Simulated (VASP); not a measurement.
```
CELL_PARAMETERS angstrom
      6.50787     0.00000     0.00000
      0.00000     4.60176     0.00000
      0.00000     0.00000    24.40883
ATOMIC_POSITIONS crystal
  Mg 0.00000 0.00000 0.64140
  Mg 0.50000 0.50000 0.54713
  Mg 0.00000 0.00000 0.45287
  Mg 0.50000 0.50000 0.35860
  Te 0.25000 0.00000 0.54713
  Te 0.75000 0.50000 0.64140
  Te 0.25000 0.00000 0.35860
  Te 0.75000 0.50000 0.45287
```

The numbers are results of PBE GGA, VASP's PBE PAW potentials (set 64) (plane waves; VASP), not measurements. Run with PREC = Normal, EDIFF = 1E-5, 400 eV cut-off, 3×5×1 Γ-centred mesh, Gaussian smearing of 0.050 eV, potentials Mg Te.

Q: The ions are relaxed. Give the cell that the relaxation ends in.

A: 
```
CELL_PARAMETERS angstrom
      6.50787     0.00000     0.00000
      0.00000     4.60176     0.00000
      0.00000     0.00000    24.40883
ATOMIC_POSITIONS crystal
  Mg 0.94901 0.00000 0.61699
  Mg 0.52492 0.50000 0.55345
  Mg 0.02492 0.00000 0.44655
  Mg 0.44901 0.50000 0.38301
  Te 0.27327 0.00000 0.54335
  Te 0.75281 0.50000 0.64942
  Te 0.25281 0.00000 0.35058
  Te 0.77327 0.50000 0.45665
```

Q: How much energy does the relaxation gain?

A: The energy (σ→0) changes by -93.5 meV/atom, in 16 ionic steps.

The cell is a thin slab with vacuum, built from MgTe (zinc blende, whereas wurtzite is the usual form): (110) face.
